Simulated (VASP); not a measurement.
# BaReS3 (Pm-3m) in VASP: notebook

BaReS3 is run at these levels: PBEsol; tasks: single point.

All numbers are computed with VASP 6.6.1; they aren't measurements. Logs are shortened: lines on timing, memory, paths and dates and some standing lists are left out, and cuts for length are marked.

## 1. The cell of the first run

It takes space group Pm-3m (No. 221, cubic). Conventional cell: a = 4.677 Å, b = 4.677 Å, c = 4.677 Å, α = 90.00°, β = 90.00°, γ = 90.00°. Within 4.3 Å of Ba (site symmetry m-3m) lie 12 S at 3.31 Å and 8 Re at 4.05 Å. Re (site symmetry m-3m) has 6 S at 2.34 Å within 3.1 Å. Within 3.1 Å of S (site symmetry 4/mmm) lie 2 Re at 2.34 Å.

## 2. Single point, PBEsol

INCAR reads:

```
ALGO = Normal
EDIFF = 1E-6
ENCUT = 560
GGA = PS
GGA_COMPAT = False
ISIF = 2
ISMEAR = -1
LASPH = True
LCHARG = False
LREAL = False
LWAVE = False
NBANDS = 30
NELM = 120
PREC = Accurate
SIGMA = 0.1
```

KPOINTS reads:

```
k-points
0
Gamma
  5 5 5
```

POSCAR reads:

```
BaReS3
1.0
    4.6767893073      0.0000000000      0.0000000000
    0.0000000000      4.6767893073      0.0000000000
    0.0000000000      0.0000000000      4.6767893073
Ba Re S
1 1 3
Direct
    0.0000000000      0.0000000000      0.0000000000
    0.5000000000      0.5000000000      0.5000000000
    0.5000000000      0.5000000000      0.0000000000
    0.0000000000      0.5000000000      0.5000000000
    0.5000000000      0.0000000000      0.5000000000
```

Potentials or basis: VASP PAW PBE potentials, release 64 (Ba_sv, Re_sv_GW, S).

On the command line:

```console
$ cat potpaw_PBE.64/Ba_sv/POTCAR potpaw_PBE.64/Re_sv_GW/POTCAR potpaw_PBE.64/S/POTCAR > POTCAR
$ mpirun -np 1 vasp_std > vasp.out
```

OUTCAR:

```text
EDIFF = 1E-6
   ENCUT = 560
   GGA = PS
   ISIF = 2
   ISMEAR = -1
   LASPH = True
   LREAL = False
   NELM = 120
   PREC = Accurate

 ion  position               nearest neighbor table
   1  0.000  0.000  0.000-   3 3.31   4 3.31   5 3.31   4 3.31   5 3.31   3 3.31   4 3.31   4 3.31
                             3 3.31   5 3.31   5 3.31   3 3.31
   2  0.500  0.500  0.500-   3 2.34   4 2.34   5 2.34   3 2.34   5 2.34   4 2.34
   3  0.500  0.500  0.000-   2 2.34   2 2.34   1 3.31   1 3.31   1 3.31   1 3.31
   4  0.000  0.500  0.500-   2 2.34   2 2.34   1 3.31   1 3.31   1 3.31   1 3.31
   5  0.500  0.000  0.500-   2 2.34   2 2.34   1 3.31   1 3.31   1 3.31   1 3.31

  LATTYP: Found a simple cubic cell.
 ALAT       =     4.6767893073

  Lattice vectors:

 A1 = (   4.6767893073,   0.0000000000,   0.0000000000)
 A2 = (   0.0000000000,   4.6767893073,   0.0000000000)
 A3 = (   0.0000000000,   0.0000000000,   4.6767893073)

Analysis of symmetry for initial positions (statically):
=====================================================================
 Subroutine PRICEL returns:
 Original cell was already a primitive cell.

 Routine SETGRP: Setting up the symmetry group for a
 simple cubic supercell.

 Subroutine GETGRP returns: Found 48 space group operations
 (whereof 48 operations were pure point group operations)
 out of a pool of 48 trial point group operations.

The static configuration has the point symmetry O_h .

Analysis of symmetry for dynamics (positions and initial velocities):
=====================================================================
 Subroutine PRICEL returns:
 Original cell was already a primitive cell.

 Routine SETGRP: Setting up the symmetry group for a
 simple cubic supercell.

 Subroutine GETGRP returns: Found 48 space group operations
 (whereof 48 operations were pure point group operations)
 out of a pool of 48 trial point group operations.

The dynamic configuration has the point symmetry O_h .

 Subroutine INISYM returns: Found 48 space group operations
 (whereof 48 operations are pure point group operations),
 and found     1 'primitive' translations

----------------------------------------------------------------------------------------

                                     Primitive cell

  volume of cell :     102.2924

  direct lattice vectors                    reciprocal lattice vectors
     4.676789307  0.000000000  0.000000000     0.213821905  0.000000000  0.000000000
     0.000000000  4.676789307  0.000000000     0.000000000  0.213821905  0.000000000
     0.000000000  0.000000000  4.676789307     0.000000000  0.000000000  0.213821905

  length of vectors
     4.676789307  4.676789307  4.676789307     0.213821905  0.213821905  0.213821905

  position of ions in fractional coordinates (direct lattice)
     0.000000000  0.000000000  0.000000000
     0.500000000  0.500000000  0.500000000
     0.500000000  0.500000000  0.000000000
     0.000000000  0.500000000  0.500000000
     0.500000000  0.000000000  0.500000000

  ion indices of the primitive-cell ions
   primitive index   ion index
                 1           1
                 2           2
                 3           3
                 4           4
                 5           5

----------------------------------------------------------------------------------------

 KPOINTS: k-points

Automatic generation of k-mesh.
 Grid dimensions read from file:
 generate k-points for:    5    5    5

 Generating k-lattice:

  Cartesian coordinates                     Fractional coordinates (reciprocal lattice)
     0.042764381  0.000000000  0.000000000     0.200000000  0.000000000  0.000000000
     0.000000000  0.042764381  0.000000000     0.000000000  0.200000000  0.000000000
     0.000000000  0.000000000  0.042764381     0.000000000  0.000000000  0.200000000

  Length of vectors
     0.042764381  0.042764381  0.042764381

  Shift w.r.t. Gamma in fractional coordinates (k-lattice)
     0.000000000  0.000000000  0.000000000

 Subroutine IBZKPT returns following result:
 ===========================================

 Found     10 irreducible k-points:

 Following reciprocal coordinates:
            Coordinates               Weight
  0.000000  0.000000  0.000000      1.000000
  0.200000  0.000000  0.000000      6.000000
  0.400000  0.000000  0.000000      6.000000
  0.200000  0.200000  0.000000     12.000000
  0.400000  0.200000  0.000000     24.000000
  0.400000  0.400000  0.000000     12.000000
  0.200000  0.200000  0.200000      8.000000
  0.400000  0.200000  0.200000     24.000000
  0.400000  0.400000  0.200000     24.000000
  0.400000  0.400000  0.400000      8.000000
   k-points           NKPTS =     10   k-points in BZ     NKDIM =     10   number of bands    NBANDS=     30
   number of dos      NEDOS =    301   number of ions     NIONS =      5
   total plane-waves  NPLWV =  46656
   dimension x,y,z NGX =    36 NGY =   36 NGZ =   36
   dimension x,y,z NGXF=    72 NGYF=   72 NGZF=   72
   ions per type =               1   1   3
   NGX,Y,Z   is equivalent  to a cutoff of  12.80, 12.80, 12.80 a.u.
   NGXF,Y,Z  is equivalent  to a cutoff of  25.59, 25.59, 25.59 a.u.
 SYSTEM =  unknown system
   PREC   = accura    normal or accurate (medium, high low for compatibility)
   ISTART =      0    job   : 0-new  1-cont  2-samecut
   ICHARG =      2    charge: 1-file 2-atom 10-const
   ISPIN  =      1    spin polarized calculation?
   LNONCOLLINEAR =      F non collinear calculations
   LSORBIT =      F    spin-orbit coupling
   LASPH  =      T    aspherical Exc in radial PAW
   ENCUT  =  560.0 eV  41.16 Ry    6.42 a.u.   9.02  9.02  9.02*2*pi/ulx,y,z
   NELM   =    120;   NELMIN=  2; NELMDL= -5     # of ELM steps
   EDIFF  = 0.1E-05   stopping-criterion for ELM
   LREAL  =      F    real-space projection
   EDIFFG = 0.1E-04   stopping-criterion for IOM
   NSW    =      0    number of steps for IOM
   IBRION =     -1    ionic relax: 0-MD 1-quasi-New 2-CG
   NFREE  =      0    steps in history (QN), initial steepest desc. (CG)
   ISIF   =      2    stress and relaxation
   ISYM   =      2    0-nonsym 1-usesym 2-fastsym
   POTIM  = 0.5000    time-step for ionic-motion
   TEBEG  =    0.0;   TEEND  =   0.0 temperature during run
   PSTRESS=    0.0 pullay stress
   NELECT =      43.0000    total number of electrons
   NUPDOWN=      -1.0000    fix difference up-down
   EMIN   =  10.00;   EMAX   =-10.00  energy-range for DOS
   EFERMI =   0.00;   METHOD = LEGACY
   ISMEAR =    -1;   SIGMA  =   0.10  broadening in eV -4-tet -1-fermi 0-gaus
   EFERMI_NEDOS =   21; number of points for ismear=-14 and -15
   IALGO  =     38    algorithm
   IMIX   =      4    mixing-type and parameters
     AMIX     =   0.40;   BMIX     =  1.00
     AMIX_MAG =   1.60;   BMIX_MAG =  1.00
  volume/ion in A,a.u.               =      20.46       138.06
  Fermi-wavevector in a.u.,A,eV,Ry     =   1.226356  2.317477 20.462464  1.503949
  Thomas-Fermi vector in A             =   2.361360
   LORBIT       =      0    0 simple, 1 ext, 2 COOP (PROOUT), +10 PAW based schemes
   GGA     = PS    functional components
   LHFCALC =     F    Hartree Fock is set to
   AEXX    =    0.0000 exact exchange contribution
   IVDW    =     0    specifies the selected vdW correction
   LEPSILON=     F    determine dielectric tensor
   LRPA    =     F    only Hartree local field effects (RPA)
 non-spin polarized calculation
  energy-cutoff  :      560.00
  volume of cell :      102.29
 maximum number of plane-waves:      3100
   NGX = 19   NGY = 19   NGZ = 19

 number of electron      42.9999999 magnetization

 Free energy of the ion-electron system (eV)
  ---------------------------------------------------
  ext. energy  EPLUGINS =         0.00000000
  ---------------------------------------------------
  free energy    TOTEN  =       -34.53278022 eV

  energy without entropy =      -34.37105068  energy(sigma->0) =      -34.45191545

 E-fermi :   6.6151     XC(G=0): -10.7310

 val. band max:        6.3593632183   @ k =   0.4000   0.0000   0.0000
 cond. band min:       6.6630555384   @ k =   0.4000   0.2000   0.2000
 fundamental gap:      0.3036923201
 Fermi energy:         6.6150858724

 k-point     1 :       0.0000    0.0000    0.0000
  band No.  band energies     occupation
      1     -74.5748      2.00000
      2     -36.4090      2.00000
      3     -36.4090      2.00000
      4     -36.4090      2.00000
      5     -21.0411      2.00000
      6      -8.2952      2.00000
[... 22 lines left out ...]
     29      10.2164      0.00000
     30      10.2164      0.00000

 k-point     2 :       0.2000    0.0000    0.0000
  band No.  band energies     occupation
      1     -74.5747      2.00000
      2     -36.4106      2.00000
      3     -36.4089      2.00000
      4     -36.4089      2.00000
      5     -21.0365      2.00000
      6      -8.2987      2.00000
[... 22 lines left out ...]
     29      10.0646      0.00000
     30      10.8749      0.00000

 k-point     3 :       0.4000    0.0000    0.0000
  band No.  band energies     occupation
      1     -74.5747      2.00000
      2     -36.4130      2.00000
      3     -36.4090      2.00000
      4     -36.4090      2.00000
      5     -21.0289      2.00000
      6      -8.3791      2.00000
[... 22 lines left out ...]
     29      11.9461      0.00000
     30      12.2754      0.00000

 k-point     4 :       0.2000    0.2000    0.0000
  band No.  band energies     occupation
      1     -74.5747      2.00000
      2     -36.4104      2.00000
      3     -36.4104      2.00000
      4     -36.4088      2.00000
      5     -21.0321      2.00000
      6      -8.2212      2.00000
[... 154 lines left out ...]
     29      11.8867      0.00000
     30      12.1090      0.00000

 k-point     9 :       0.4000    0.4000    0.2000
  band No.  band energies     occupation
      1     -74.5747      2.00000
      2     -36.4129      2.00000
      3     -36.4129      2.00000
      4     -36.4104      2.00000
      5     -21.0150      2.00000
      6      -7.5456      2.00000
[... 22 lines left out ...]
     29      11.9761      0.00000
     30      12.5622      0.00000

 k-point    10 :       0.4000    0.4000    0.4000
  band No.  band energies     occupation
      1     -74.5747      2.00000
      2     -36.4127      2.00000
      3     -36.4127      2.00000
      4     -36.4126      2.00000
      5     -21.0091      2.00000
      6      -7.1134      2.00000
[... 22 lines left out ...]
     29      11.6152      0.00000
     30      12.2316      0.00000

------------------------ aborting loop because EDIFF is reached ----------------------------------------

  FORCE on cell =-STRESS in cart. coord.  units (eV):
  Direction    XX          YY          ZZ          XY          YZ          ZX
  --------------------------------------------------------------------------------------
  -------------------------------------------------------------------------------------
  Total        1.7374906      1.7374906      1.7374906      0.0000000     -0.0000000      0.0000000
  in kB       27.2138279     27.2138279     27.2138279      0.0000000     -0.0000000      0.0000000
  external PRESSURE =      27.2138279 kB  Pullay stress =       0.0000000 kB

 VOLUME and BASIS-vectors are now :
 -----------------------------------------------------------------------------
  energy-cutoff  :      560.00
  volume of cell :      102.29
      direct lattice vectors                 reciprocal lattice vectors
     4.676789307  0.000000000  0.000000000     0.213821905  0.000000000  0.000000000
     0.000000000  4.676789307  0.000000000     0.000000000  0.213821905  0.000000000
     0.000000000  0.000000000  4.676789307     0.000000000  0.000000000  0.213821905

 POSITION                                       TOTAL-FORCE (eV/Angst)
 -----------------------------------------------------------------------------------
      0.00000      0.00000      0.00000         0.000000      0.000000      0.000000
      2.33839      2.33839      2.33839         0.000000      0.000000      0.000000
      2.33839      2.33839      0.00000         0.000000      0.000000      0.000000
      0.00000      2.33839      2.33839         0.000000      0.000000      0.000000
      2.33839      0.00000      2.33839         0.000000      0.000000      0.000000
 -----------------------------------------------------------------------------------
    total drift:                                0.000000      0.000000      0.000000

  FREE ENERGIE OF THE ION-ELECTRON SYSTEM (eV)
  ---------------------------------------------------
  free  energy   TOTEN  =       -34.5327802231 eV

  energy  without entropy=      -34.3710506840  energy(sigma->0) =      -34.45191545
```

Run time: 30 s. Hardware: 1 thread of Intel Xeon Platinum 8375C at 2.90GHz (Ice Lake), shared host; peak memory 0.23 GiB.

Results:

```yaml
Free_energy: -34.5328 eV
Pressure: 2.7 GPa
Band_gap_on_the_k_mesh: zero (an odd number of electrons rules out a gap without spin polarisation)
```

Caveat: the PAW data sets were made with another functional, which shifts forces and pressure a little; spin-orbit coupling is left out, which moves the levels of the heavy elements.

## 3. Single point, PBEsol

This run uses another cell than the first one, of 21.29 Å³/atom.

INCAR reads:

```
SYSTEM = BaReS3
  ALGO = Normal
  EDIFF = 1E-6
  ENCUT = 560
  GGA = PS
  GGA_COMPAT = .False.
  ISIF = 2
  ISMEAR = -1
  LASPH = .True.
  LCHARG = .False.
  LREAL = .False.
  LWAVE = .False.
  NBANDS = 30
  NELM = 120
  PREC = Accurate
  SIGMA = 0.1
```

KPOINTS reads:

```
k-points
0
Gamma
  5 5 5
  0 0 0
```

POSCAR, as its differences from that of step 2:

```diff
@@ -2,5 +2,5 @@
 1.0
-    4.6767893073      0.0000000000      0.0000000000
-    0.0000000000      4.6767893073      0.0000000000
-    0.0000000000      0.0000000000      4.6767893073
+    4.7395724944      0.0000000000      0.0000000000
+    0.0000000000      4.7395724944      0.0000000000
+    0.0000000000      0.0000000000      4.7395724944
 Ba Re S
```

Potentials or basis: VASP PAW PBE potentials, release 64 (Ba_sv, Re_sv_GW, S).

On the command line:

```console
$ cat potpaw_PBE.64/Ba_sv/POTCAR potpaw_PBE.64/Re_sv_GW/POTCAR potpaw_PBE.64/S/POTCAR > POTCAR
$ mpirun -np 1 vasp_std > vasp.out
```

It took 34 s on 1 thread of Intel Xeon Platinum 8559C (Emerald Rapids), shared host; peak memory 0.26 GiB.

Results (log left out):

```
Free energy            : -34.5506 eV
Pressure               : -1.6 GPa
Band gap on the k mesh : zero (an odd number of electrons rules out a gap without spin polarisation)
```

Levels at points of the mesh, in eV from the Fermi level:
```tsv
k point	band 19	band 20	band 21	band 22	band 23	band 24
(0.00, 0.00, 0.00)	-2.30	-2.30	-1.25	-1.25	-1.25	-0.45
```

Caveat: the PAW data sets were made with another functional, which shifts forces and pressure a little; spin-orbit coupling is left out, which moves the levels of the heavy elements.

## 4. Single point, PBEsol

This run uses another cell than the first one, of 20.88 Å³/atom.

INCAR reads:

```
SYSTEM = BaReS3
ALGO = Normal ; EDIFF = 1E-6
ENCUT = 560 ; GGA = PS
GGA_COMPAT = .False. ; ISIF = 2
ISMEAR = -1 ; LASPH = .True.
LCHARG = .True. ; LELF = .True.
LREAL = .False. ; LVHAR = .True.
LWAVE = .False. ; NBANDS = 30
NELM = 120 ; PREC = Accurate
SIGMA = 0.1
```

KPOINTS is that of step 3.

POSCAR, as its differences from that of step 3:

```diff
@@ -2,5 +2,5 @@
 1.0
-    4.7395724944      0.0000000000      0.0000000000
-    0.0000000000      4.7395724944      0.0000000000
-    0.0000000000      0.0000000000      4.7395724944
+    4.7083901936      0.0000000000      0.0000000000
+    0.0000000000      4.7083901936      0.0000000000
+    0.0000000000      0.0000000000      4.7083901936
 Ba Re S
```

On the command line:

```console
$ cat potpaw_PBE.64/Ba_sv/POTCAR potpaw_PBE.64/Re_sv_GW/POTCAR potpaw_PBE.64/S/POTCAR > POTCAR
$ mpirun -np 1 vasp_std > vasp.out
```

It took 31 s on 1 thread of AMD EPYC 7R13 (Zen 3), shared host; peak memory 0.2 GiB.

Results (log left out):

| Property | Result |
| --- | --- |
| Free energy | -34.5557 eV |
| Pressure | 0.5 GPa |
| Band gap on the k mesh | zero (an odd number of electrons rules out a gap without spin polarisation) |

Levels at points of the mesh, in eV from the Fermi level:
```csv
k point,band 17,band 18,band 19,band 20,band 21,band 22,band 23,band 24,band 25,band 26
"(0.00, 0.00, 0.00)",-2.71,-2.37,-2.37,-2.37,-1.26,-1.26,-1.26,-0.46,-0.46,1.96
```

Caveat: the PAW data sets were made with another functional, which shifts forces and pressure a little; spin-orbit coupling is left out, which moves the levels of the heavy elements.

## 5. Overview

| cell | gap on the mesh (eV) | pressure (GPa) |
| --- | --- | --- |
| a = 4.677 Å, 5 atoms | none | 2.7 |
| a = 4.740 Å, 5 atoms | none | -1.6 |
| a = 4.708 Å, 5 atoms | none | 0.5 |

Alike in all rows: task single point; level PBEsol; potentials or basis VASP PAW PBE potentials, release 64 (Ba_sv, Re_sv_GW, S); no spin polarisation; k mesh 5 × 5 × 5; cutoff (eV) 560; smearing fermi-dirac 0.1 eV.

Caveats: the PAW data sets were made with another functional, which shifts forces and pressure a little; spin-orbit coupling is left out, which moves the levels of the heavy elements.

Absolute energies hang on the potentials; compare differences alone.

The gap in the log of VASP goes by the Fermi energy; the results here count the filled bands.